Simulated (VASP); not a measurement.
Calculation: PBEsol GGA, VASP's PBE PAW potentials (set 64) (plane waves; VASP 6.6.1).

VASP ran on this input.

File KPOINTS:
```
kpoints
0
Gamma
 11 11 11
```

POSCAR:
```
TiO2
4.7658160
 -0.3962337962   0.3962337962   1.0000001006
  0.3962337962  -0.3962337962   1.0000001006
  0.3962337962   0.3962337962  -1.0000001006
Ti O
2 4
direct
  0.7500000000   0.2500000000   0.5000000000
  0.0000000000   0.0000000000   0.0000000000
  0.5419536581   0.0419536581   0.5000000000
  0.7919536581   0.7919536581   0.0000000000
  0.2080463419   0.2080463419   0.0000000000
  0.9580463419   0.4580463419   0.5000000000
```

INCAR:
```
ALGO  =  Normal
CSHIFT  =  0.1
EDIFF  =  1E-7
ENCUT  =  520
GGA  =  PS
ISMEAR  =  0
LASPH  =  T
LCHARG  =  F
LMAXMIX  =  4
LOPTICS  =  T
LREAL  =  F
LWAVE  =  F
NBANDS  =  84
NEDOS  =  1001
NELM  =  100
PREC  =  Accurate
SIGMA  =  0.01
SYSTEM  =  TiO2
```

POTCAR, in this order: Ti_sv O (PBE.64 set). Program: vasp_std.

What VASP printed:

File OSZICAR:
```
       N       E                     dE             d eps       ncg     rms          rms(c)
DAV:   1     0.511484420000E+03    0.51148E+03   -0.16891E+04 21192   0.662E+02
DAV:   2    -0.108280652627E+02   -0.52231E+03   -0.47195E+03 21336   0.227E+02
DAV:   3    -0.696264596410E+02   -0.58798E+02   -0.56329E+02 25864   0.774E+01
DAV:   4    -0.724227893585E+02   -0.27963E+01   -0.27603E+01 24920   0.147E+01
DAV:   5    -0.724772203826E+02   -0.54431E-01   -0.54415E-01 24032   0.193E+00    0.330E+01
DAV:   6    -0.570971140099E+02    0.15380E+02   -0.47456E+00 29132   0.343E+01    0.120E+01
DAV:   7    -0.564563311739E+02    0.64078E+00   -0.28527E+00 24704   0.108E+01    0.937E+00
DAV:   8    -0.571215588952E+02   -0.66523E+00   -0.43004E-01 24992   0.996E+00    0.965E+00
DAV:   9    -0.562528906694E+02    0.86867E+00   -0.25536E-01 24672   0.586E+00    0.248E+00
DAV:  10    -0.562190672644E+02    0.33823E-01   -0.49111E-02 27968   0.126E+00    0.638E-01
DAV:  11    -0.562187523267E+02    0.31494E-03   -0.79436E-03 22860   0.328E-01    0.386E-01
DAV:  12    -0.562177641729E+02    0.98815E-03   -0.15960E-04 28308   0.163E-01    0.696E-02
DAV:  13    -0.562178127633E+02   -0.48590E-04   -0.12057E-04 23660   0.420E-02    0.219E-02
DAV:  14    -0.562178161859E+02   -0.34226E-05   -0.95142E-06 24876   0.102E-02    0.155E-02
DAV:  15    -0.562178166947E+02   -0.50878E-06   -0.10118E-06 24036   0.465E-03    0.372E-03
DAV:  16    -0.562178165493E+02    0.14540E-06   -0.27113E-07 24400   0.394E-03    0.193E-03
DAV:  17    -0.562178165629E+02   -0.13649E-07   -0.31721E-08 19492   0.136E-03
   1 F= -.56217817E+02 E0= -.56217817E+02  d E =-.613877E-75
 imaginary and real dielectric function
```

### OUTCAR
```
------------------------ aborting loop because EDIFF is reached ----------------------------------------
  FORCE on cell =-STRESS in cart. coord.  units (eV):
  Direction    XX          YY          ZZ          XY          YZ          ZX
  --------------------------------------------------------------------------------------
  Total        0.0118496      0.0118496      0.0842806      0.0000000      0.0000000      0.0000000
  in kB        0.2792799      0.2792799      1.9863854      0.0000000      0.0000000      0.0000000
  external PRESSURE =       0.8483151 kB  Pullay stress =       0.0000000 kB
  volume of cell :       67.98
      direct lattice vectors                 reciprocal lattice vectors
    -1.888377366  1.888377366  4.765816479     0.000000000  0.264777586  0.104913817
     1.888377366 -1.888377366  4.765816479     0.264777586  0.000000000  0.104913817
     1.888377366  1.888377366 -4.765816479     0.264777586  0.264777586  0.000000000
 POSITION                                       TOTAL-FORCE (eV/Angst)
 -----------------------------------------------------------------------------------
      0.00000      1.88838      2.38291        -0.000000     -0.000000     -0.000000
      0.00000      0.00000      0.00000        -0.000000     -0.000000     -0.000000
     -0.00000      1.88838      0.39989         0.000000     -0.000000      0.015201
      0.00000      0.00000      7.54861        -0.000000      0.000000      0.015201
      0.00000      0.00000      1.98302        -0.000000      0.000000     -0.015201
      0.00000      1.88838      4.36593         0.000000     -0.000000     -0.015201
 -----------------------------------------------------------------------------------
    total drift:                                0.000000      0.000000     -0.000000
  FREE ENERGIE OF THE ION-ELECTRON SYSTEM (eV)
  ---------------------------------------------------
  free  energy   TOTEN  =       -56.2178165629 eV

  energy  without entropy=      -56.2178165629  energy(sigma->0) =      -56.21781656

 plasma frequency squared (from intraband transitions) (eV^2)
  --------------------------------------------------------------------------------------
       0.000       0.000      -0.000
       0.000       0.000       0.000
       0.000       0.000       0.000

 plasma frequency squared (from interband transitions, int dw w eps(2)(w)) (eV^2)
  --------------------------------------------------------------------------------------
     652.439       0.000       0.000      -0.000      -0.000       0.000
       0.000       0.000     652.439       0.000      -0.000       0.000
      -0.000      -0.000      -0.000      -0.000     650.640       0.000
```
(Selected blocks of OUTCAR.)

The dielectric response may not be converged in the k-mesh; for small gaps it tends to come out too large.

The compound is TiO2 in the anatase structure, one of several forms; rutile is the usual stable one. It was relaxed first.
